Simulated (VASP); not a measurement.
# TlS (P1) in VASP: single point with PBE

Aim: the single point of TlS with PBE.

All numbers are computed with VASP 6.6.1; they aren't measurements. Logs are shortened: lines on timing, memory, paths and dates and some standing lists are left out, and cuts for length are marked.

## (1) The cell of the first run

The typed cell holds 8 atoms: a = 4.319 Å, b = 4.132 Å, c = 14.743 Å, α = 88.47°, β = 88.34°, γ = 57.08°.

## (2) Single point, PBE

POSCAR reads:

```
TlS
1.0
    2.1149797300      3.7656762000      0.0610982400
   -1.9247956100      3.6558733200      0.0545764100
    0.0232552200      0.2381526300     14.7413995800
Tl S
4 4
Direct
    0.3396220000      0.3356090000      0.1022200000
    0.6808030000      0.6617100000      0.5941860000
    0.3130770000      0.3750230000      0.3993950000
    0.6611870000      0.6697240000      0.8922020000
    0.9617100000      0.0566460000      0.9967010000
    0.0062900000      0.0067170000      0.5073910000
    0.6540040000      0.6813390000      0.2547200000
    0.3140110000      0.3339680000      0.7511440000
```

INCAR.step1 reads:

```
SYSTEM = TlS
PREC = Accurate
ENCUT = 400
EDIFF = 1E-6
ISMEAR = -1
SIGMA = 0.1
LREAL = .FALSE.
LASPH = .TRUE.
NELM = 120
ALGO = Normal
ISIF = 2
LWAVE = .FALSE.
LCHARG = .TRUE.
GGA = PE
NBANDS = 48
GGA_COMPAT = .FALSE.
NEDOS = 2001
LORBIT = 11
```

KPOINTS.step1 reads:

```
Automatic mesh
0
G
  5 5 2
  0 0 0
```

INCAR.step2 reads:

```
SYSTEM = TlS
PREC = Accurate
ENCUT = 400
EDIFF = 1E-6
ISMEAR = -5
SIGMA = 0.1
LREAL = .FALSE.
LASPH = .TRUE.
NELM = 120
ALGO = Normal
ISIF = 2
LWAVE = .FALSE.
LCHARG = .FALSE.
GGA = PE
LORBIT = 10
NEDOS = 2001
ICHARG = 11
GGA_COMPAT = .FALSE.
```

KPOINTS.step2 reads:

```
Automatic mesh
0
G
  8 8 3
  0 0 0
```

Potentials or basis: VASP PAW PBE potentials, release 64 (Tl_d, S).

The run is started by

```
$ cat potpaw_PBE.64/Tl_d/POTCAR potpaw_PBE.64/S/POTCAR > POTCAR
$ cp INCAR.step1 INCAR
$ cp KPOINTS.step1 KPOINTS
$ mpirun -np 1 vasp_std > vasp.out
$ cp INCAR.step2 INCAR
$ cp KPOINTS.step2 KPOINTS
$ mpirun -np 1 vasp_std > vasp.out
```

OUTCAR:

```text
SYSTEM = TlS
   PREC = Accurate
   ENCUT = 400
   EDIFF = 1E-6
   ISMEAR = -5
   LREAL = .FALSE.
   LASPH = .TRUE.
   NELM = 120
   ISIF = 2
   GGA = PE
   LORBIT = 10
   ICHARG = 11

 ion  position               nearest neighbor table
   1  0.340  0.336  0.102-   5 2.73   5 2.93   5 2.95   7 3.17   7 3.32   7 3.38   4 3.88   4 3.89
                             4 4.00
   2  0.681  0.662  0.594-   6 2.62   6 2.76   6 2.79   8 3.29   8 3.31   8 3.41   3 3.65   3 3.77
                             3 3.83
   3  0.313  0.375  0.399-   6 2.73   6 2.92   6 3.00   7 3.17   7 3.24   7 3.25   2 3.65   2 3.77
                             2 3.83
   4  0.661  0.670  0.892-   5 2.61   5 2.94   5 3.02   8 3.08   8 3.12   8 3.33   1 3.88   1 3.89
                             1 4.00
   5  0.962  0.057  0.997-   4 2.61   1 2.73   1 2.93   4 2.94   1 2.95   4 3.02
   6  0.006  0.007  0.507-   2 2.62   3 2.73   2 2.76   2 2.79   3 2.92   3 3.00
   7  0.654  0.681  0.255-   3 3.17   1 3.17   3 3.24   3 3.25   1 3.32   1 3.38
   8  0.314  0.334  0.751-   4 3.08   4 3.12   2 3.29   2 3.31   4 3.33   2 3.41

  Warning from LATTYP: Got some problem with cell dimensions!
  Tried to take original basis but could not verify dimensions!
  LATTYP: Found a triclinic cell.
 ALAT       =     7.2735768742
 B/A-ratio  =     0.5556100722
 C/A-ratio  =     2.0269726671
 COS(alpha) =     0.0036292356
 COS(beta)  =     0.0192368632
 COS(gamma) =     0.8603582895

  Lattice vectors:

 A1 = (  -6.1547550700,  -3.8754790800,  -0.0676200700)
 A2 = (  -4.0397753400,  -0.1098028800,  -0.0065218300)
 A3 = (  -0.0232552200,  -0.2381526300, -14.7413995800)

Analysis of symmetry for initial positions (statically):
=====================================================================
 Subroutine PRICEL returns:
 Original cell was already a primitive cell.

 Routine SETGRP: Setting up the symmetry group for a
 triclinic supercell.

 Subroutine GETGRP returns: Found  1 space group operations
 (whereof  1 operations were pure point group operations)
 out of a pool of  2 trial point group operations.

The static configuration has the point symmetry C_1 .

Analysis of symmetry for dynamics (positions and initial velocities):
=====================================================================
 Subroutine PRICEL returns:
 Original cell was already a primitive cell.

[... 137 lines left out ...]
   EFERMI_NEDOS =   21; number of points for ismear=-14 and -15
   IALGO  =     38    algorithm
   IMIX   =      4    mixing-type and parameters
     AMIX     =   0.40;   BMIX     =  1.00
     AMIX_MAG =   1.60;   BMIX_MAG =  1.00
  volume/ion in A,a.u.               =      27.60       186.23
  Fermi-wavevector in a.u.,A,eV,Ry     =   1.147352  2.168181 17.910938  1.316417
  Thomas-Fermi vector in A             =   2.284032
   LORBIT       =     10    0 simple, 1 ext, 2 COOP (PROOUT), +10 PAW based schemes
   GGA     = PE    functional components
   LHFCALC =     F    Hartree Fock is set to
   AEXX    =    0.0000 exact exchange contribution
   IVDW    =     0    specifies the selected vdW correction
   LEPSILON=     F    determine dielectric tensor
   LRPA    =     F    only Hartree local field effects (RPA)
 non-spin polarized calculation
 Fermi weights with tetrahedron method with Bloechl corrections
  energy-cutoff  :      400.00
  volume of cell :      220.77
 maximum number of plane-waves:      4044

 number of electron      75.9999996 magnetization

 Free energy of the ion-electron system (eV)
  ---------------------------------------------------
  ext. energy  EPLUGINS =         0.00000000
  ---------------------------------------------------
  free energy    TOTEN  =       -25.13883893 eV

  energy without entropy =      -25.13883893  energy(sigma->0) =      -25.13883893

 E-fermi :   3.8786     XC(G=0):  -9.2448

 val. band max:        3.9546733433   @ k =  -0.1250  -0.2500   0.3333
 cond. band min:       3.8132120013   @ k =   0.2500   0.5000  -0.0000
 fundamental gap:     -0.1414613420
 Fermi energy:         3.8785826353

 k-point     1 :       0.0000    0.0000    0.0000
  band No.  band energies     occupation
      1      -9.6762      2.00000
      2      -9.3596      2.00000
      3      -7.3697      2.00000
      4      -7.2838      2.00000
      5      -7.1674      2.00000
      6      -7.1211      2.00000
[... 1141 lines left out ...]
     44       8.1513      0.00000
     45       8.2794      0.00000

 [... further k-points ...]

------------------------ aborting loop because EDIFF is reached ----------------------------------------

  FORCE on cell =-STRESS in cart. coord.  units (eV):
  Direction    XX          YY          ZZ          XY          YZ          ZX
  --------------------------------------------------------------------------------------
  -------------------------------------------------------------------------------------
  Total        1.8335043      0.0969723     -6.3159804     -0.9733439     -0.0697416     -0.9446299
  in kB       13.3059093      0.7037370    -45.8356508     -7.0636465     -0.5061209     -6.8552664
  external PRESSURE =     -10.6086682 kB  Pullay stress =       0.0000000 kB

 VOLUME and BASIS-vectors are now :
 -----------------------------------------------------------------------------
  energy-cutoff  :      400.00
  volume of cell :      220.77
      direct lattice vectors                 reciprocal lattice vectors
     2.114979730  3.765676200  0.061098240     0.244049067  0.128527131 -0.002461401
    -1.924795610  3.655873320  0.054576410    -0.251373729  0.141213814 -0.001884807
     0.023255220  0.238152630 14.741399580    -0.000080853 -0.001055512  0.067853344

 POSITION                                       TOTAL-FORCE (eV/Angst)
 -----------------------------------------------------------------------------------
      0.07469      2.53019      1.54593        -0.288848     -0.207750      1.570752
      0.18005      5.12432      8.83684        -0.333843      0.148914      2.043609
     -0.05040      2.64510      5.92724         0.321895     -0.052864     -1.972159
      0.13006      5.15072     13.22925        -0.494373      0.396622     -1.826043
      1.94814      4.06595     14.75462         0.801932     -0.153962     -0.017679
      0.01217      0.16908      7.48040         0.001147     -0.071291     -0.329734
      0.07769      5.01432      3.83207        -0.130219      0.111229      0.185406
      0.03877      2.58230     11.11033         0.122308     -0.170898      0.345848
 -----------------------------------------------------------------------------------
    total drift:                               -0.000552     -0.001489      0.007762

  FREE ENERGIE OF THE ION-ELECTRON SYSTEM (eV)
  ---------------------------------------------------
  free  energy   TOTEN  =       -25.1388389344 eV

  energy  without entropy=      -25.1388389344  energy(sigma->0) =      -25.13883893

 total charge

# of ion       s       p       d       tot
------------------------------------------
    1        1.160   0.275   9.679  11.114
    2        1.116   0.333   9.688  11.137
    3        1.144   0.283   9.680  11.107
    4        1.092   0.318   9.687  11.097
    5        1.373   2.286   0.000   3.659
    6        1.375   2.284   0.000   3.659
    7        1.370   2.235   0.000   3.605
    8        1.371   2.216   0.000   3.587
--------------------------------------------------
tot         10.001  10.230  38.734  58.965
```

OSZICAR.step1:

```text
N       E                     dE             d eps       ncg     rms          rms(c)
DAV:   1     0.374724743131E+03    0.37472E+03   -0.32496E+04  2496   0.116E+03
DAV:   2    -0.588983755778E+01   -0.38061E+03   -0.36936E+03  2888   0.270E+02
DAV:   3    -0.264942008052E+02   -0.20604E+02   -0.20317E+02  3016   0.523E+01
DAV:   4    -0.268259555878E+02   -0.33175E+00   -0.33098E+00  2848   0.712E+00
DAV:   5    -0.268337541894E+02   -0.77986E-02   -0.77972E-02  3008   0.107E+00    0.125E+01
DAV:   6    -0.252547278259E+02    0.15790E+01   -0.59649E+00  2944   0.903E+00    0.937E+00
DAV:   7    -0.257106819179E+02   -0.45595E+00   -0.10337E+01  3080   0.751E+00    0.618E+00
DAV:   8    -0.253856365987E+02    0.32505E+00   -0.10131E+01  3064   0.750E+00    0.327E+00
DAV:   9    -0.251487103182E+02    0.23693E+00   -0.84811E-01  2960   0.331E+00    0.891E-01
DAV:  10    -0.251455585815E+02    0.31517E-02   -0.24504E-01  3072   0.155E+00    0.393E-01
DAV:  11    -0.251431931328E+02    0.23654E-02   -0.51379E-02  2928   0.905E-01    0.242E-01
DAV:  12    -0.251430759935E+02    0.11714E-03   -0.43061E-03  2784   0.266E-01    0.152E-01
DAV:  13    -0.251432587683E+02   -0.18277E-03   -0.36714E-03  2960   0.156E-01    0.921E-02
DAV:  14    -0.251431967701E+02    0.61998E-04   -0.16894E-03  2952   0.116E-01    0.435E-02
DAV:  15    -0.251431896505E+02    0.71196E-05   -0.27856E-04  2752   0.555E-02    0.360E-02
DAV:  16    -0.251431999034E+02   -0.10253E-04   -0.30571E-05  2944   0.227E-02    0.164E-02
DAV:  17    -0.251431906685E+02    0.92349E-05   -0.54292E-05  2520   0.217E-02    0.424E-03
DAV:  18    -0.251431911672E+02   -0.49866E-06   -0.46861E-06  2296   0.734E-03
   1 F= -.25143191E+02 E0= -.25067461E+02  d E =-.151459E+00
```

Run time: 9 min. Hardware: 1 thread of Intel Xeon Platinum 8175M at 2.50GHz (Skylake/Cascade Lake), shared host; peak memory 0.58 GiB.

Results:

```
Valence electrons inside the program's atomic spheres : Tl 11.11, 11.14, 11.10 (each value once); S 3.66, 3.60, 3.59 (each value once)
```

Caveat: spin-orbit coupling is left out, which moves the levels of the heavy elements.
